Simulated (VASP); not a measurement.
Computed with PBE GGA, VASP's PBE PAW potentials (set 64) (plane waves; VASP).

VASP input:

### INCAR
```
ISIF  =  2
ENCUT  =  400   ! plane-wave cut-off (eV)
LREAL  =  .False.   ! projection in real space or not
GGA  =  PE   ! PBE
ALGO  =  Normal   ! blocked Davidson
ISMEAR  =  0   ! Gaussian
NELM  =  100
SIGMA  =  0.01
EDIFF  =  1E-8
LCHARG  =  .False.
LEPSILON  =  .True.
SYSTEM  =  AlN
LASPH  =  .True.
PREC  =  Accurate
LWAVE  =  .False.
```

POSCAR:
```
AlN
1
    0.0000000000     2.1671780000     2.1671780000
    2.1671780000     0.0000000000     2.1671780000
    2.1671780000     2.1671780000     0.0000000000
Al N
1 1
Direct
  0.0000000000   0.0000000000   0.0000000000
  0.7500000000   0.7500000000   0.7500000000
```

KPOINTS:
```
Automatic mesh
0
Gamma
9 9 9
0 0 0
```

POTCAR, in this order: Al N (PBE.64 set). Program: vasp_std.

At this cut-off the stress carries a Pulay error, which pulls relaxed volumes low.

Q: Predict the energy per atom (σ→0), pressure.

A: 
- energy per atom (σ→0) = -7408 meV/atom
- pressure = 6.08 GPa

The structure is zinc-blende AlN from a computed database's entry, with its cell scaled, so the pressure isn't that of the database's own cell; how this phase stands against other phases isn't given here. The cell was not relaxed at this level. The run is one of a series of settings (EDIFF = 1E-8, LEPSILON = .TRUE., KPOINTS 9×9×9 Γ-centred mesh against the base run), some of them coarse on purpose.
